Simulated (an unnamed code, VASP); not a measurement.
**ZrO2 (zirconia glass) in two plane-wave programs**

Wanted: the spread between two codes on one cell, functional and k mesh. Of the first pair: The structure shown is the start of the unnamed-code relaxation below; VASP solves that cell, so the two are compared at the walk's first step.

Method: plane waves, with VASP 6.6.1 beside it; PBE, in the unnamed code.

## (1) The structure

The cell holds 36 atoms: 12 Zr and 24 O. Cell: a = 7.697 Å, b = 7.697 Å, c = 7.697 Å, α = 90.0°, β = 90.0°, γ = 90.0°. As first built, before any earlier steps moved the atoms or strained the cell (in the runner's words): kind zirconia glass; units_of_the_quenched_model {'ZrO2': 12}; melt_K 3500; rate_K_ps 100; atoms 36.

## (2) the unnamed code: relaxation, PBE

The unnamed code runs on its PAW soft_1 files.

The two programs are compared at the cell with which this relaxation starts, whose forces are those of its first step.

input.yaml

```yaml
crystal:
  lattice:
    - [7.6966333732, 0.0, 0.0]
    - [0.0, 7.6966333732, 0.0]
    - [0.0, 0.0, 7.6966333732]
  atoms:
    - { symbol: Zr, position: [0.325363, 0.473439, 0.43938] }
    - { symbol: Zr, position: [0.711966, 0.322958, 0.547449] }
    - { symbol: Zr, position: [0.398572, 0.197376, 0.131918] }
    - { symbol: Zr, position: [0.379151, 0.008826, 0.685169] }
    - { symbol: Zr, position: [0.916012, 0.444623, 0.172437] }
    - { symbol: Zr, position: [0.79054, 0.039619, 0.88544] }
    - { symbol: Zr, position: [0.945156, 0.719394, 0.610913] }
    - { symbol: Zr, position: [0.100657, 0.339006, 0.805542] }
    - { symbol: Zr, position: [0.062723, 0.086373, 0.412315] }
    - { symbol: Zr, position: [0.603246, 0.60785, 0.854567] }
    - { symbol: Zr, position: [0.640821, 0.804479, 0.285831] }
    - { symbol: Zr, position: [0.220728, 0.784674, 0.056746] }
    - { symbol: O, position: [0.398192, 0.794204, 0.859581] }
    - { symbol: O, position: [0.471204, 0.414805, 0.980387] }
    - { symbol: O, position: [0.83521, 0.488316, 0.747817] }
    - { symbol: O, position: [0.270653, 0.139958, 0.900198] }
    - { symbol: O, position: [0.154284, 0.893624, 0.584923] }
    - { symbol: O, position: [0.522442, 0.955741, 0.466484] }
    - { symbol: O, position: [0.519148, 0.31486, 0.341722] }
    - { symbol: O, position: [0.858161, 0.239357, 0.336063] }
    - { symbol: O, position: [0.928665, 0.165308, 0.656682] }
    - { symbol: O, position: [0.600601, 0.992281, 0.086205] }
    - { symbol: O, position: [0.001166, 0.887038, 0.947271] }
    - { symbol: O, position: [0.146072, 0.542754, 0.622728] }
    - { symbol: O, position: [0.104007, 0.547916, 0.998428] }
    - { symbol: O, position: [0.735024, 0.816554, 0.745179] }
    - { symbol: O, position: [0.232479, 0.995977, 0.22113] }
    - { symbol: O, position: [0.738867, 0.637479, 0.093307] }
    - { symbol: O, position: [0.24784, 0.232779, 0.569341] }
    - { symbol: O, position: [0.597748, 0.161125, 0.737406] }
    - { symbol: O, position: [0.386975, 0.677629, 0.266603] }
    - { symbol: O, position: [0.836696, 0.558751, 0.415229] }
    - { symbol: O, position: [0.173251, 0.336168, 0.256359] }
    - { symbol: O, position: [0.525716, 0.523109, 0.609476] }
    - { symbol: O, position: [0.884011, 0.882444, 0.379777] }
    - { symbol: O, position: [0.915909, 0.249259, 0.989981] }
  symmetry: { detect: false }
kpoints:
  mp_grid: { grid: [2, 2, 2] }
scf:
  occupations: { method: fermi_dirac, width: 0.05 }
hamiltonian:
  xc: pbe
  pseudopotentials: { kind: paw, paw: { folder: soft_1 } }
output:
  forces: true
  stress: true
relax:
  f_tol: 0.04
  max_steps: 100
  escape_saddle: false
  cell: { stress_tol: 0.4, fix: [] }
```

Started as:

```sh
> dft run input.yaml --threads 4 --pin off --max-ram 16384MiB --backend cpu --events-out ev --progress --plain --runs-dir out
```

Numbers of over 12 decimals in the logs are rounded to 6 here.

The log of the run:

```text
Engine: dft, aarch64-unknown-linux-gnu
Pseudopotentials: kind: paw
Pseudopotential: Zr, paw, valence charge 12, recommended cutoff 420 eV (normal), soft_1/Zr.paw
Pseudopotential: O, paw, valence charge 6, recommended cutoff 420 eV (normal), soft_1/O.paw
Functional definition: PBE
  parameter kappa = 0.804
  parameter beta = 0.066725
  exchange = pbe_x(kappa = kappa, mu = beta*pi^2/3)
  correlation = pbe_c(beta = beta)
Crystal: 36 atoms, lattice volume = 455.934 Å³
Basis set: ecut = 420 eV, 8925 PW (Γ), exchange–correlation on 108×108×108 points (8 copies of the dense FFT grid, shifted against one another)
Bands: 180, of which v1, the nominal top of the filled ones, is band 144 counted from 1 (143 counted from 0)
Symmetry: 1 space group operations
k-points: 8
Non-local potential: Zr, projectors of the file, l = 0: 3, l = 1: 2, l = 2: 2, l = 3: 1
Non-local potential: O, projectors of the file, l = 0: 2, l = 1: 2, l = 2: 1
PAW form: soft (Blöchl's): semilocal exchange-correlation on the pseudo side does not see the compensation charge
PAW one-centre angular grid: Zr, 590 points (default); XC on 64 Gauss nodes
PAW one-centre angular grid: O, 110 points (default); XC on 64 Gauss nodes
Initial density: superposition of atomic densities (chi_scale 0.1, normalization cell, long waves kept (reshape's long-wave potential 0.06 eV rms))
Initial wavefunctions: pseudopotential atomic-orbital guess
Functional: x = pbe(κ = 0.804, μ = 0.219515), c = pbe(β = 0.066725)
SCF iter   1: F=—  HF=-63884.320167 eV  |F-HF|=—  |Δ(HF+E_count)|=         —  Δρ=5.54e-2  dr2=1.48e1  ethr=3.10e-3  ⟨swp⟩=5.2  Hψ=5416  notcnv=0  defer=30
preconditioner: auto → Resta (q_TF=auto, 2.527 Å⁻¹)  ε∞=4.0  [insulator: Δε(μ)=2.893 eV  Ē_g=16.385 eV  σ=0.050 eV  W_gap=1.00  n_scr=122 (ndim 8)  ℏωp=28.3 eV  f_vac=0.000  D(μ)=0.00/eV (n_scr^D=0)  ε∞_Penn≈4.0]
SCF iter   2: F=—  HF=-63882.636604 eV  |F-HF|=—  |Δ(HF+E_count)|=    1.68e0  Δρ=3.06e-2  dr2=4.41e0  ethr=3.10e-3  ⟨swp⟩=3.0  Hψ=2458  notcnv=0  defer=247
SCF iter   3: F=—  HF=-63882.299109 eV  |F-HF|=—  |Δ(HF+E_count)|=   3.37e-1  Δρ=6.06e-3  dr2=2.30e-1  ethr=1.53e-3  ⟨swp⟩=3.4  Hψ=2144  notcnv=0  defer=247
SCF iter   4: F=—  HF=-63882.340472 eV  |F-HF|=—  |Δ(HF+E_count)|=   4.14e-2  Δρ=1.90e-3  dr2=1.40e-2  ethr=8.00e-5  ⟨swp⟩=2.2  Hψ=2004  notcnv=0  defer=247
SCF iter   5: F=—  HF=-63882.354911 eV  |F-HF|=—  |Δ(HF+E_count)|=   1.44e-2  Δρ=4.89e-4  dr2=1.10e-3  ethr=4.85e-6  ⟨swp⟩=2.0  Hψ=1873  notcnv=0  defer=247
SCF iter   6: F=—  HF=-63882.356237 eV  |F-HF|=—  |Δ(HF+E_count)|=   1.33e-3  Δρ=2.49e-4  dr2=2.24e-4  ethr=3.83e-7  ⟨swp⟩=2.0  Hψ=2217  notcnv=0  defer=247
SCF iter   7: F=—  HF=-63882.356320 eV  |F-HF|=—  |Δ(HF+E_count)|=   8.32e-5  Δρ=4.66e-5  dr2=1.04e-5  ethr=7.79e-8  ⟨swp⟩=2.0  Hψ=1961  notcnv=0  defer=247
SCF iter   8: F=—  HF=-63882.357500 eV  |F-HF|=—  |Δ(HF+E_count)|=   1.18e-3  Δρ=2.09e-5  dr2=1.78e-6  ethr=3.60e-9  ⟨swp⟩=2.0  Hψ=2429  notcnv=0  defer=247
SCF iter   9: F=—  HF=-63882.357501 eV  |F-HF|=—  |Δ(HF+E_count)|=   6.71e-7  Δρ=5.87e-6  dr2=1.68e-7  ethr=6.17e-10  ⟨swp⟩=2.0  Hψ=1930  notcnv=0  defer=247
SCF iter  10: F=-63882.357501 eV  HF=-63882.357501 eV  |F-HF|=3.05e-9  |Δ(HF+E_count)|=   1.06e-7  Δρ=1.68e-6  dr2=1.39e-8  ethr=3.47e-11  ⟨swp⟩=4.0  Hψ=4338  notcnv=0
SCF 1 converged in 10 iterations: F = -63882.357501 eV  dr2 = 1.39e-8
  greatest PAW one-centre occupation: 0.998 electrons in one spin orbital (limit 2), on the Zr atom at site 0 (counted from 0), in its partial waves of l = 0
relax step   1: F+E_penalty+E_count = -63882.35750082 eV  Δ(F+E_penalty+E_count) = +0.000e0 eV  max|allowed force component| = 1.757e0 eV/Å  Δτ_max = 0.0000 Å  P = +0.012 GPa  Ω = 455.934 Å³  (10 SCF iters, dr2 threshold 1.00e-7 eV, accepted)
[...]
relax step   6: F+E_penalty+E_count = -63883.48627271 eV  Δ(F+E_penalty+E_count) = +7.678e-4 eV  max|allowed force component| = 3.404e-2 eV/Å  Δτ_max = 0.0409 Å  P = -0.060 GPa  Ω = 463.596 Å³  energy of the carried Pulay correction = -1.670e-2 eV  (7 SCF iters, dr2 threshold 2.35e-7 eV, accepted)
[...]
relax step   7: F+E_penalty+E_count = -63883.51615763 eV  Δ(F+E_penalty+E_count) = -2.988e-2 eV  max|allowed force component| = 3.388e-2 eV/Å  Δτ_max = 0.0000 Å  P = +0.053 GPa  Ω = 463.596 Å³  stress off target by 2.35e-1 GPa  SCF on the basis re-selected at this cell (its energy is not comparable with the rows above)  (5 SCF iters)
basis re-selected at this cell: Δ(F+E_penalty+E_count) = -2.988e-2 eV, ΔP = +0.114 GPa vs the last step (what re-selecting the basis moved, of the pressure what is left beyond the Pulay correction that the steps carried, after the strain that the cell walked since its last selection, with what the two solves' SCF thresholds leave and, on support functions, any second-order correction that the steps lacked; it is no m [...]
SCF converged after 5 iterations
Free energy (F): -63883.516158 eV
Harris-Foulkes:  -63883.516158 eV  (|F-HF|=5.81e-9)
Internal energy: -63883.516158 eV  (E = F + TS)
E sigma→0 (E₀):  -63883.516158 eV
Fermi energy:    10.742663 eV
--- Per-component energies (eV) ---
  E_band       = -1499.453320
  E_kinetic    = 7842.999365
  E_local      = -16545.961236  (includes V_loc(G=0)·N_el)
  E_nonlocal   = 2118.692470
  E_hartree    = 5824.849299
  E_xc         = -3590.254774
  E_vxc        = -4405.298212  (∫ρ·V_xc dr)
  E_paw        = -39461.783690  (= ΣΔE_a)
  E_vpaw       = -2159.606211  (= ΣTr[D̂ρ^β])
  E_aug_tail   = 0.018261  (compensation charges beyond the density's cutoff)
  E_ewald      = -20072.075852
  E_smearing   = -0.000000  (= −TS)
  E_closure    = -0.000000  (closes the sum)
  Σ components = -63883.516158   (vs F -63883.516158, Δ=0.00e0)
--- Forces (eV/Å), atoms counted from 1 ---
  atom   1  Zr    -0.00442054    -0.00381416     0.00626558
  atom   2  Zr    -0.01039326     0.01398038    -0.01884278
  atom   3  Zr     0.01332603     0.01421899     0.01353868
  atom   4  Zr    -0.01119986     0.00383607    -0.02130443
  atom   5  Zr    -0.01947647     0.01544025     0.02238796
  atom   6  Zr     0.02734356    -0.01022705     0.02911832
  atom   7  Zr    -0.00678040    -0.00740319    -0.02736890
  atom   8  Zr    -0.00887459     0.02242351     0.00084392
  atom   9  Zr     0.00036841     0.00834595     0.00438728
  atom  10  Zr    -0.00527982     0.00046510    -0.00682776
  atom  11  Zr     0.03194792    -0.02830585     0.01880252
  atom  12  Zr     0.02658313    -0.01456111     0.01463419
  atom  13  O      0.00245851     0.00309373     0.00498683
  atom  14  O     -0.00353583    -0.00372752     0.00053816
  atom  15  O      0.02283834     0.01631430     0.01508089
  atom  16  O      0.00317467    -0.01793753    -0.00439226
  atom  17  O     -0.00238269     0.00769231     0.01054455
  atom  18  O     -0.01499211     0.00224550     0.03388171
  atom  19  O      0.00767826    -0.01297446    -0.00156118
  atom  20  O      0.00262489    -0.00358745     0.00594633
  atom  21  O     -0.01070753    -0.00493518    -0.00035809
  atom  22  O     -0.01964451     0.01609017    -0.00909158
  atom  23  O     -0.02799664     0.01109657     0.00111217
  atom  24  O     -0.01280637    -0.02211926     0.00057801
[...]
atom  29  O      0.00068932    -0.00490808    -0.00092848
  atom  30  O     -0.00084899    -0.00438501    -0.00615455
  atom  31  O      0.01100586     0.01646916    -0.01983984
  atom  32  O      0.00305397    -0.00061890    -0.02151907
  atom  33  O      0.02345548    -0.00887506     0.00310714
  atom  34  O      0.00717527     0.00679890     0.00584167
  atom  35  O     -0.02050868    -0.01345976    -0.01104614
  atom  36  O     -0.00183065    -0.02093542    -0.01012836
  max |Σ_I F_I| component: 1.93e-5 eV/Å
--- Stress (GPa, compression-positive) ---
       -0.040777       0.089163       0.058582
        0.089163       0.042108       0.084388
        0.058582       0.084388       0.158213
  P = ⅓ Tr σ = 0.0532 GPa (0.532 kbar)
--- Relaxed structure (6 steps of the walk, 6 accepted, 1 SCFs on fresh bases) ---
  F+E_penalty+E_count = -63883.51615763 eV   max|allowed force component| = 3.388e-2 eV/Å   (the final SCF, on the basis selected at the relaxed cell)
  cell:  # Å, volume = 463.5961 Å³
    - [7.704364, 0.133626, 0.108814]
    - [0.133626, 7.711553, 0.074244]
    - [0.108814, 0.074244, 7.807553]
  atoms:
    - { symbol: Zr, position: [0.336030, 0.478384, 0.432015] }
    - { symbol: Zr, position: [0.711068, 0.323015, 0.551106] }
    - { symbol: Zr, position: [0.402947, 0.208355, 0.122665] }
    - { symbol: Zr, position: [0.383108, 0.0013967, 0.677339] }
    - { symbol: Zr, position: [0.919974, 0.447761, 0.169608] }
    - { symbol: Zr, position: [0.799201, 0.041548, 0.892077] }
    - { symbol: Zr, position: [0.937753, 0.722192, 0.589087] }
    - { symbol: Zr, position: [0.091213, 0.337839, 0.792494] }
    - { symbol: Zr, position: [0.076347, 0.091197, 0.409500] }
    - { symbol: Zr, position: [0.603743, 0.596743, 0.855913] }
    - { symbol: Zr, position: [0.656074, 0.810801, 0.283282] }
    - { symbol: Zr, position: [0.216102, 0.785317, 0.056897] }
    - { symbol: O, position: [0.397941, 0.795208, 0.867241] }
    - { symbol: O, position: [0.491502, 0.405219, 0.984102] }
    - { symbol: O, position: [0.827141, 0.490007, 0.731337] }
    - { symbol: O, position: [0.262709, 0.158698, 0.901100] }
    - { symbol: O, position: [0.146535, 0.891780, 0.589715] }
    - { symbol: O, position: [0.515600, 0.897524, 0.477937] }
    - { symbol: O, position: [0.521912, 0.301490, 0.348711] }
    - { symbol: O, position: [0.867584, 0.248018, 0.345483] }
    - { symbol: O, position: [0.927576, 0.169525, 0.670797] }
    - { symbol: O, position: [0.613266, 1.013100, 0.099159] }
    - { symbol: O, position: [-0.00480071, 0.901333, 0.985632] }
    - { symbol: O, position: [0.137526, 0.536132, 0.610201] }
    - { symbol: O, position: [0.104003, 0.547701, 0.998580] }
    - { symbol: O, position: [0.753672, 0.820658, 0.751943] }
    - { symbol: O, position: [0.240417, 0.997456, 0.220964] }
    - { symbol: O, position: [0.733818, 0.633216, 0.083412] }
    - { symbol: O, position: [0.250207, 0.217287, 0.573055] }
    - { symbol: O, position: [0.596042, 0.149671, 0.722228] }
    - { symbol: O, position: [0.372670, 0.667347, 0.253184] }
    - { symbol: O, position: [0.810098, 0.580223, 0.400448] }
    - { symbol: O, position: [0.180960, 0.337484, 0.262373] }
    - { symbol: O, position: [0.511995, 0.508447, 0.620014] }
    - { symbol: O, position: [0.886721, 0.894863, 0.379909] }
    - { symbol: O, position: [0.900601, 0.269117, 0.990477] }
```

Elapsed: 91 s, on 4 threads of Arm Neoverse V1, shared host; peak memory 2 GiB.

Reading the cycles: dr2 is the Hartree energy of the density residual (eV), the measure of convergence; HF is the Harris–Foulkes estimate of the energy, which meets the free energy F at convergence.

## (3) VASP: single point, PBE, start cell, pair 1

The same cell, functional, mesh and smearing now go to VASP, with its own data sets.

Lines of VASP's logs that name or quote its potential files are left out.

INCAR

```
SYSTEM = ZrO2
PREC = Accurate
ENCUT = 520
EDIFF = 1E-06
NELM = 120
ISMEAR = -1
SIGMA = 0.05
LREAL = Auto
ALGO = Normal
GGA = PE
NBANDS = 172
LASPH = .TRUE.
LORBIT = 11
LWAVE = .FALSE.
LCHARG = .FALSE.
ISIF = 2
GGA_COMPAT = .FALSE.
EFERMI = MIDGAP
KPAR = 4
```

POSCAR

```
ZrO2
1.0
    7.6966330000      0.0000000000      0.0000000000
    0.0000000000      7.6966330000      0.0000000000
    0.0000000000      0.0000000000      7.6966330000
Zr O
12 24
Direct
    0.3253630516      0.4734389700      0.4393800510
    0.7119659986      0.3229579740      0.5474489949
    0.3985720769      0.1973760474      0.1319179439
    0.3791509872      0.0088259373      0.6851690863
    0.9160121056      0.4446229929      0.1724369604
    0.7905400972      0.0396190126      0.8854400359
    0.9451560182      0.7193940519      0.6109129797
    0.1006570016      0.3390060303      0.8055419818
    0.0627230115      0.0863729633      0.4123149694
    0.6032459908      0.6078500820      0.8545670555
    0.6408209928      0.8044790495      0.2858309601
    0.2207279469      0.7846740256      0.0567459823
    0.3981920406      0.7942040370      0.8595810662
    0.4712039667      0.4148050193      0.9803870082
    0.8352100198      0.4883159948      0.7478170000
    0.2706530245      0.1399579530      0.9001980476
    0.1542839577      0.8936240042      0.5849230436
    0.5224420860      0.9557410364      0.4664839807
    0.5191480482      0.3148600174      0.3417220231
    0.8581610946      0.2393570020      0.3360630551
    0.9286650409      0.1653079990      0.6566820842
    0.6006010680      0.9922810403      0.0862049678
    0.0011659644      0.8870380074      0.9472710989
    0.1460720551      0.5427540848      0.6227280163
    0.1040070379      0.5479160823      0.9984280139
    0.7350240034      0.8165540698      0.7451790932
    0.2324790593      0.9959770721      0.2211300708
    0.7388669825      0.6374790119      0.0933070344
    0.2478400620      0.2327790607      0.5693410352
    0.5977480023      0.1611250010      0.7374060839
    0.3869750578      0.6776290360      0.2666030718
    0.8366959942      0.5587510799      0.4152289709
    0.1732509527      0.3361680361      0.2563589819
    0.5257159852      0.5231090010      0.6094759877
    0.8840110994      0.8824440505      0.3797769752
    0.9159090735      0.2492589942      0.9899810735
```

KPOINTS

```
Automatic mesh
0
Gamma
2 2 2
0 0 0
```

PAW data sets: Zr_sv and O (PBE family, release 64).

Started as:

```sh
> mpirun -np 4 vasp_std
```

The log of the run:

```text
[banner, memory and clock lines left out]
running    4 mpi-ranks, on    1 nodes
[...]
LDA part: xc-table for (Slater+PW92), standard interpolation
 POSCAR, INCAR and KPOINTS ok, starting setup
[...]
entering main loop
       N       E                     dE             d eps       ncg     rms          rms(c)
DAV:   1     0.302724802722E+04    0.30272E+04   -0.16027E+05  2752   0.170E+03
DAV:   2    -0.107483032623E+03   -0.31347E+04   -0.30194E+04  3256   0.487E+02
DAV:   3    -0.389419002357E+03   -0.28194E+03   -0.28042E+03  3408   0.140E+02
DAV:   4    -0.411829924412E+03   -0.22411E+02   -0.22389E+02  4688   0.314E+01
[...]
DAV:  15    -0.338888960708E+03   -0.93066E-05   -0.45691E-05  3384   0.174E-02    0.684E-03
DAV:  16    -0.338888963047E+03   -0.23387E-05   -0.60672E-06  2872   0.764E-03    0.460E-03
DAV:  17    -0.338888963105E+03   -0.58750E-07   -0.16764E-06  2000   0.392E-03
   1 F= -.33888896E+03 E0= -.33888896E+03  d E =-.419813E-11
```

Hardware: 4 MPI ranks of Intel Xeon 6975P-C (Granite Rapids), shared host.

OUTCAR, selected parts (step 3):

```text
  Total        0.0329116      0.2225678      2.6009897      3.2437688      5.7646543      3.1702551
  in kB        0.1156532      0.7821150      9.1400146     11.3987739     20.2572978     11.1404428
  external PRESSURE =       3.3459276 kB  Pullay stress =       0.0000000 kB

 POSITION                                       TOTAL-FORCE (eV/Angst)
 -----------------------------------------------------------------------------------
      2.50420      3.64389      3.38175         0.666728      0.688782     -0.387693
      5.47974      2.48569      4.21351         0.346459      0.116097      0.039841
      3.06766      1.51913      1.01532         0.842610      1.010542     -0.633797
      2.91819      0.06793      5.27350         0.524094     -0.294538     -1.207182
      7.05021      3.42210      1.32718         0.080906      0.030375      0.009218
      6.08450      0.30493      6.81491         0.617506     -0.265481      0.482817
      7.27452      5.53691      4.70197        -0.163214      0.112456     -0.730004
      0.77472      2.60921      6.19996        -0.162439     -0.150433     -0.810891
      0.48276      0.66478      3.17344         0.060038      0.342312     -0.347866
      4.64296      4.67840      6.57729        -0.723949     -1.750569      0.732031
      4.93216      6.19178      2.19994        -0.380859      1.151257      0.870350
      1.69886      6.03935      0.43675        -0.509644      0.267410     -1.102275
      3.06474      6.11270      6.61588        -0.494312     -0.159505      0.433405
      3.62668      3.19260      7.54568        -0.080352     -0.297976      0.263207
[...]
-----------------------------------------------------------------------------------
    total drift:                               -0.024138      0.008217     -0.014672

  FREE ENERGIE OF THE ION-ELECTRON SYSTEM (eV)
  ---------------------------------------------------
  free  energy   TOTEN  =      -338.8889631053 eV

  energy  without entropy=     -338.8889631053  energy(sigma->0) =     -338.88896311

[... 3 further parts left out ...]
[key lines of the parts left out:]
E-fermi :   6.8671
```

The run ends at a pressure of 0.33 GPa, with forces up to 2.0 eV/Å.

## (4) Side by side

Known differences besides the potentials themselves: the cutoff is 420 eV in the unnamed code and 520 eV in VASP (PREC = Accurate, projectors in real space). Total energies have different zeros and are not compared.

Forces on 8 of the 36 atoms, those with the largest forces and the largest differences (eV/Å; atoms numbered as in POSCAR):

| atom | unnamed code x, y, z | VASP x, y, z |
| --- | --- | --- |
| Zr1 | 0.677, 0.665, -0.385 | 0.667, 0.689, -0.388 |
| Zr3 | 0.827, 1.018, -0.635 | 0.843, 1.011, -0.634 |
| Zr4 | 0.526, -0.282, -1.216 | 0.524, -0.295, -1.207 |
| Zr10 | -0.719, -1.757, 0.724 | -0.724, -1.751, 0.732 |
| Zr11 | -0.384, 1.169, 0.875 | -0.381, 1.151, 0.870 |
| Zr12 | -0.520, 0.283, -1.119 | -0.510, 0.267, -1.102 |
| O19 | 0.133, -0.167, 0.169 | 0.159, -0.173, 0.173 |
| O29 | 0.202, -0.685, 0.804 | 0.213, -0.679, 0.801 |

The forces differ by 9.4 meV/Å r.m.s., which is 2.0 % of the r.m.s. force of 0.461 eV/Å (both taken over all components).

## (5) the unnamed code: relaxation, PBE

This run makes the geometry at which the two programs are then compared. The cell compared in this pair holds 463.60 Å³, against 455.93 Å³ for the pair before.

The structure compared here is the end of the unnamed-code relaxation.

This is the run of step 2 again, met here at its other cell.

(Part 1 of 2 ends here.)

[Lines on the potential files, build, host, timing and source positions are cut from VASP's logs without a mark.]

[Logs are printed without paths, hosts, clocks, repeated set-up lines and the standing remarks that a program may print on its own settings, such as how far it seeks lower states.]

[Hosts, paths, dates, database ids (printed as entryN), source tags and the programs' standing remarks are cut or masked in the printed files.]

[VASP runs that did not converge can be left out without a line of their own.]
